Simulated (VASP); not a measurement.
# KMgBr3 (Pm-3m) in VASP: a series of runs

Runs on KMgBr3. Level: PBE. Tasks: single point.

Program: VASP 6.6.1. These are calculated values, not measurements. Logs are shortened: lines on timing, memory, paths and dates and some standing lists are left out, and cuts for length are marked.

## (1) The crystal as given

The structure is cubic, space group Pm-3m (No. 221). Conventional cell: a = 5.361 Å, b = 5.361 Å, c = 5.361 Å, α = 90.00°, β = 90.00°, γ = 90.00°. K (site symmetry m-3m) is surrounded by 12 Br at 3.79 Å. Mg (site symmetry m-3m) has 6 Br at 2.68 Å as nearest neighbours. Br (site symmetry 4/mmm) is surrounded by 2 Mg at 2.68 Å.

The cell was built by a generator and needn't be a form met in nature.

## (2) Single point, PBE

File INCAR:

```
PREC = Accurate
ENCUT = 520
EDIFF = 1E-7
ISMEAR = 0
SIGMA = 0.01
LREAL = False
LASPH = True
NELM = 60
ALGO = Normal
ISIF = 2
LWAVE = False
LCHARG = True
GGA = PE
LELF = True
LVHAR = True
NBANDS = 24
```

File KPOINTS:

```
regular mesh
0
Gamma
  4 4 4
```

File POSCAR:

```
KMgBr3
1.0
    5.3605768829      0.0000000000      0.0000000000
    0.0000000000      5.3605768829      0.0000000000
    0.0000000000      0.0000000000      5.3605768829
K Mg Br
1 1 3
Direct
    0.0000000000      0.0000000000      0.0000000000
    0.5000000000      0.5000000000      0.5000000000
    0.5000000000      0.5000000000      0.0000000000
    0.5000000000      0.0000000000      0.5000000000
    0.0000000000      0.5000000000      0.5000000000
```

Potentials or basis: VASP PAW PBE potentials, release 64 (K_sv, Mg, Br).

The run is started by

```console
$ cat potpaw_PBE.64/K_sv/POTCAR potpaw_PBE.64/Mg/POTCAR potpaw_PBE.64/Br/POTCAR > POTCAR
$ mpirun -np 1 vasp_std > vasp.out
```

OUTCAR:

```text
PREC = Accurate
   ENCUT = 520
   EDIFF = 1E-7
   ISMEAR = 0
   LREAL = False
   LASPH = True
   NELM = 60
   ISIF = 2
   GGA = PE

 ion  position               nearest neighbor table
   1  0.000  0.000  0.000-
   2  0.500  0.500  0.500-   3 2.68   4 2.68   5 2.68   3 2.68   4 2.68   5 2.68
   3  0.500  0.500  0.000-   2 2.68   2 2.68
   4  0.500  0.000  0.500-   2 2.68   2 2.68
   5  0.000  0.500  0.500-   2 2.68   2 2.68

  LATTYP: Found a simple cubic cell.
 ALAT       =     5.3605768829

  Lattice vectors:

 A1 = (   5.3605768829,   0.0000000000,   0.0000000000)
 A2 = (   0.0000000000,   5.3605768829,   0.0000000000)
 A3 = (   0.0000000000,   0.0000000000,   5.3605768829)

Analysis of symmetry for initial positions (statically):
=====================================================================
 Subroutine PRICEL returns:
 Original cell was already a primitive cell.

 Routine SETGRP: Setting up the symmetry group for a
 simple cubic supercell.

 Subroutine GETGRP returns: Found 48 space group operations
 (whereof 48 operations were pure point group operations)
 out of a pool of 48 trial point group operations.

The static configuration has the point symmetry O_h .

Analysis of symmetry for dynamics (positions and initial velocities):
=====================================================================
 Subroutine PRICEL returns:
 Original cell was already a primitive cell.

 Routine SETGRP: Setting up the symmetry group for a
 simple cubic supercell.

 Subroutine GETGRP returns: Found 48 space group operations
 (whereof 48 operations were pure point group operations)
 out of a pool of 48 trial point group operations.

The dynamic configuration has the point symmetry O_h .

 Subroutine INISYM returns: Found 48 space group operations
 (whereof 48 operations are pure point group operations),
 and found     1 'primitive' translations

----------------------------------------------------------------------------------------

                                     Primitive cell

  volume of cell :     154.0404

  direct lattice vectors                    reciprocal lattice vectors
     5.360576883  0.000000000  0.000000000     0.186547087  0.000000000  0.000000000
     0.000000000  5.360576883  0.000000000     0.000000000  0.186547087  0.000000000
     0.000000000  0.000000000  5.360576883     0.000000000  0.000000000  0.186547087

  length of vectors
     5.360576883  5.360576883  5.360576883     0.186547087  0.186547087  0.186547087

  position of ions in fractional coordinates (direct lattice)
     0.000000000  0.000000000  0.000000000
     0.500000000  0.500000000  0.500000000
     0.500000000  0.500000000  0.000000000
     0.500000000  0.000000000  0.500000000
     0.000000000  0.500000000  0.500000000

  ion indices of the primitive-cell ions
   primitive index   ion index
                 1           1
                 2           2
                 3           3
                 4           4
                 5           5

----------------------------------------------------------------------------------------

 KPOINTS: regular mesh

Automatic generation of k-mesh.
 Grid dimensions read from file:
 generate k-points for:    4    4    4

 Generating k-lattice:

  Cartesian coordinates                     Fractional coordinates (reciprocal lattice)
     0.046636772  0.000000000  0.000000000     0.250000000  0.000000000  0.000000000
     0.000000000  0.046636772  0.000000000     0.000000000  0.250000000  0.000000000
     0.000000000  0.000000000  0.046636772     0.000000000  0.000000000  0.250000000

  Length of vectors
     0.046636772  0.046636772  0.046636772

  Shift w.r.t. Gamma in fractional coordinates (k-lattice)
     0.000000000  0.000000000  0.000000000

 Subroutine IBZKPT returns following result:
 ===========================================

 Found     10 irreducible k-points:

 Following reciprocal coordinates:
            Coordinates               Weight
  0.000000  0.000000  0.000000      1.000000
  0.250000  0.000000  0.000000      6.000000
  0.500000  0.000000  0.000000      3.000000
  0.250000  0.250000  0.000000     12.000000
  0.500000  0.250000  0.000000     12.000000
  0.500000  0.500000  0.000000      3.000000
  0.250000  0.250000  0.250000      8.000000
  0.500000  0.250000  0.250000     12.000000
  0.500000  0.500000  0.250000      6.000000
  0.500000  0.500000  0.500000      1.000000
   k-points           NKPTS =     10   k-points in BZ     NKDIM =     10   number of bands    NBANDS=     24
   number of dos      NEDOS =    301   number of ions     NIONS =      5
   total plane-waves  NPLWV =  64000
   dimension x,y,z NGX =    40 NGY =   40 NGZ =   40
   dimension x,y,z NGXF=    80 NGYF=   80 NGZF=   80
   ions per type =               1   1   3
   NGX,Y,Z   is equivalent  to a cutoff of  12.41, 12.41, 12.41 a.u.
   NGXF,Y,Z  is equivalent  to a cutoff of  24.81, 24.81, 24.81 a.u.
 SYSTEM =  unknown system
   PREC   = accura    normal or accurate (medium, high low for compatibility)
   ISTART =      0    job   : 0-new  1-cont  2-samecut
   ICHARG =      2    charge: 1-file 2-atom 10-const
   ISPIN  =      1    spin polarized calculation?
   LNONCOLLINEAR =      F non collinear calculations
   LSORBIT =      F    spin-orbit coupling
   LASPH  =      T    aspherical Exc in radial PAW
   ENCUT  =  520.0 eV  38.22 Ry    6.18 a.u.   9.97  9.97  9.97*2*pi/ulx,y,z
   NELM   =     60;   NELMIN=  2; NELMDL= -5     # of ELM steps
   EDIFF  = 0.1E-06   stopping-criterion for ELM
   LREAL  =      F    real-space projection
   EDIFFG = 0.1E-05   stopping-criterion for IOM
   NSW    =      0    number of steps for IOM
   IBRION =     -1    ionic relax: 0-MD 1-quasi-New 2-CG
   NFREE  =      0    steps in history (QN), initial steepest desc. (CG)
   ISIF   =      2    stress and relaxation
   ISYM   =      2    0-nonsym 1-usesym 2-fastsym
   POTIM  = 0.5000    time-step for ionic-motion
   TEBEG  =    0.0;   TEEND  =   0.0 temperature during run
   PSTRESS=    0.0 pullay stress
   NELECT =      32.0000    total number of electrons
   NUPDOWN=      -1.0000    fix difference up-down
   EMIN   =  10.00;   EMAX   =-10.00  energy-range for DOS
   EFERMI =   0.00;   METHOD = LEGACY
   ISMEAR =     0;   SIGMA  =   0.01  broadening in eV -4-tet -1-fermi 0-gaus
   EFERMI_NEDOS =   21; number of points for ismear=-14 and -15
   IALGO  =     38    algorithm
   IMIX   =      4    mixing-type and parameters
     AMIX     =   0.40;   BMIX     =  1.00
     AMIX_MAG =   1.60;   BMIX_MAG =  1.00
  volume/ion in A,a.u.               =      30.81       207.90
  Fermi-wavevector in a.u.,A,eV,Ry     =   0.969572  1.832225 12.790421  0.940069
  Thomas-Fermi vector in A             =   2.099635
   LORBIT       =      0    0 simple, 1 ext, 2 COOP (PROOUT), +10 PAW based schemes
   GGA     = PE    functional components
   LHFCALC =     F    Hartree Fock is set to
   AEXX    =    0.0000 exact exchange contribution
   IVDW    =     0    specifies the selected vdW correction
   LEPSILON=     F    determine dielectric tensor
   LRPA    =     F    only Hartree local field effects (RPA)
 non-spin polarized calculation
 Gauss-broadening in eV      SIGMA  =   0.01
  energy-cutoff  :      520.00
  volume of cell :      154.04
 maximum number of plane-waves:      4224
 NGX is ok and might be reduce to    40
   NGX = 19   NGY = 19   NGZ = 19

 number of electron      31.9999988 magnetization

 Free energy of the ion-electron system (eV)
  ---------------------------------------------------
  ext. energy  EPLUGINS =         0.00000000
  ---------------------------------------------------
  free energy    TOTEN  =       -15.26517914 eV

  energy without entropy =      -15.26517914  energy(sigma->0) =      -15.26517914

 E-fermi :  -0.1920     XC(G=0):  -7.8935

 val. band max:       -0.2388467479   @ k =   0.5000   0.5000   0.5000
 cond. band min:       2.4029807992   @ k =   0.0000   0.0000   0.0000
 fundamental gap:      2.6418275471
 Fermi energy:        -0.1920016209

 k-point     1 :       0.0000    0.0000    0.0000
  band No.  band energies     occupation
      1     -29.0705      2.00000
      2     -13.9280      2.00000
      3     -13.2274      2.00000
      4     -13.2274      2.00000
      5     -12.5356      2.00000
      6     -12.5356      2.00000
[... 16 lines left out ...]
     23       6.3441      0.00000
     24       9.2341      0.00000

 k-point     2 :       0.2500    0.0000    0.0000
  band No.  band energies     occupation
      1     -29.0704      2.00000
      2     -13.8545      2.00000
      3     -13.3250      2.00000
      4     -13.2246      2.00000
      5     -12.5347      2.00000
      6     -12.5347      2.00000
[... 16 lines left out ...]
     23       7.0028      0.00000
     24       8.5444      0.00000

 k-point     3 :       0.5000    0.0000    0.0000
  band No.  band energies     occupation
      1     -29.0703      2.00000
      2     -13.7425      2.00000
      3     -13.4575      2.00000
      4     -13.2218      2.00000
      5     -12.5338      2.00000
      6     -12.5338      2.00000
[... 16 lines left out ...]
     23       7.6651      0.00000
     24       8.3765      0.00000
[... 136 lines left out ...]
 k-point     9 :       0.5000    0.5000    0.2500
  band No.  band energies     occupation
      1     -29.0700      2.00000
      2     -13.4579      2.00000
      3     -13.4571      2.00000
      4     -13.4571      2.00000
      5     -12.5379      2.00000
      6     -12.5284      2.00000
[... 16 lines left out ...]
     23       7.8617      0.00000
     24       8.2821      0.00000

 k-point    10 :       0.5000    0.5000    0.5000
  band No.  band energies     occupation
      1     -29.0699      2.00000
      2     -13.4416      2.00000
      3     -13.4416      2.00000
      4     -13.4416      2.00000
      5     -12.5438      2.00000
      6     -12.5438      2.00000
[... 16 lines left out ...]
     23       7.9665      0.00000
     24       8.6616      0.00000

------------------------ aborting loop because EDIFF is reached ----------------------------------------

  FORCE on cell =-STRESS in cart. coord.  units (eV):
  Direction    XX          YY          ZZ          XY          YZ          ZX
  --------------------------------------------------------------------------------------
  -------------------------------------------------------------------------------------
  Total       -0.0501423     -0.0501423     -0.0501423      0.0000000     -0.0000000      0.0000000
  in kB       -0.5215308     -0.5215308     -0.5215308      0.0000000     -0.0000000      0.0000000
  external PRESSURE =      -0.5215308 kB  Pullay stress =       0.0000000 kB

 VOLUME and BASIS-vectors are now :
 -----------------------------------------------------------------------------
  energy-cutoff  :      520.00
  volume of cell :      154.04
      direct lattice vectors                 reciprocal lattice vectors
     5.360576883  0.000000000  0.000000000     0.186547087  0.000000000  0.000000000
     0.000000000  5.360576883  0.000000000     0.000000000  0.186547087  0.000000000
     0.000000000  0.000000000  5.360576883     0.000000000  0.000000000  0.186547087

 POSITION                                       TOTAL-FORCE (eV/Angst)
 -----------------------------------------------------------------------------------
      0.00000      0.00000      0.00000         0.000000      0.000000      0.000000
      2.68029      2.68029      2.68029         0.000000      0.000000      0.000000
      2.68029      2.68029      0.00000         0.000000      0.000000      0.000000
      2.68029      0.00000      2.68029         0.000000      0.000000      0.000000
      0.00000      2.68029      2.68029         0.000000      0.000000      0.000000
 -----------------------------------------------------------------------------------
    total drift:                                0.000000     -0.000000     -0.000000

  FREE ENERGIE OF THE ION-ELECTRON SYSTEM (eV)
  ---------------------------------------------------
  free  energy   TOTEN  =       -15.2651791441 eV

  energy  without entropy=      -15.2651791441  energy(sigma->0) =      -15.26517914
```

Run time: 30 s. Hardware: 1 thread of AMD EPYC 7R13 (Zen 3), shared host; peak memory 0.22 GiB.

Results:

* Free energy: -15.2652 eV
* Pressure: -0.1 GPa
* Band gap on the k mesh: 2.64 eV, indirect (least direct gap 3.11 eV)

A k mesh can miss the band edges. PBE gaps usually lie below the measured ones, often by a third to a half.

[end of part 1 of 2]
